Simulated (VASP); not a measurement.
Crystal: Ti2Ga3.

```
Ti Ga
1.0
     4.13819    0.00000    0.00000
     0.00000    4.13819    0.00000
     0.00000    0.00000    4.91961
Ti Ga
2 3
Direct
  0.00000 0.00000 0.50000
  0.00000 0.00000 0.00000
  0.00000 0.50000 0.50000
  0.50000 0.00000 0.50000
  0.50000 0.50000 0.50000
```

The cell was built by a generator and needn't be a form met in nature.

| Item | Value |
| --- | --- |
| Program | VASP 6.6.1 |
| Task | relaxation of cell and atoms |
| Functional | PBE |
| Potentials or basis | VASP PAW PBE potentials, release 64 (Ti_sv, Ga_d) |
| Cutoff | 520 eV |
| k mesh | 4 × 4 × 4 |
| Occupations | gaussian, width 0.15 eV |
| Spin | no spin polarisation |

At the start: pressure 63.0 GPa; volume 16.85 Å³/atom.

Problem. How do energy, volume and symmetry change on relaxing?

Solution. Over 8 steps the energy falls by 1907.9 meV/atom and the volume is 24.22 Å³/atom (+43.7 %); space group P4/mmm (No. 123, to 0.05 Å).

The path:
```
step  energy change (eV)  largest force (eV/Å)  pressure (GPa)  volume (Å³)
   1              0.0000                0.0000           63.00        84.25
   2             34.0591                0.0000           14.93       182.08
   3             -1.0037                0.0000          -17.65       227.69
   4             -5.5640                0.0000          -10.74       194.78
   5             -6.5704                0.0000          -10.32       187.83
   6             -6.8207                0.0000           -9.84       184.84
   7             -9.4533                0.0000           -2.36       129.85
   8             -9.5393                0.0000            0.33       121.10
```

Final structure:
```
Ti Ga
1.0
     5.20983    0.00000    0.00000
     0.00000    5.20983    0.00000
     0.00000    0.00000    4.46181
Ti Ga
2 3
Cartesian
  0.0000 0.0000 2.2309
  0.0000 0.0000 0.0000
  0.0000 2.6049 2.2309
  2.6049 0.0000 2.2309
  2.6049 2.6049 2.2309
```

Caveat: the k mesh is coarse (spacing up to 0.38 Å⁻¹), so the values aren't converged; the volume moved by over 15 % at a fixed basis, so the end points are rough.

Run time: the PBE cell relaxation behind this (5 atoms in its input) took 4.7 min of wall time on 2 MPI ranks of Intel Xeon Platinum 8488C (Sapphire Rapids). The command was `mpirun -np 2 vasp_std > vasp.out`. The host was shared with other jobs.
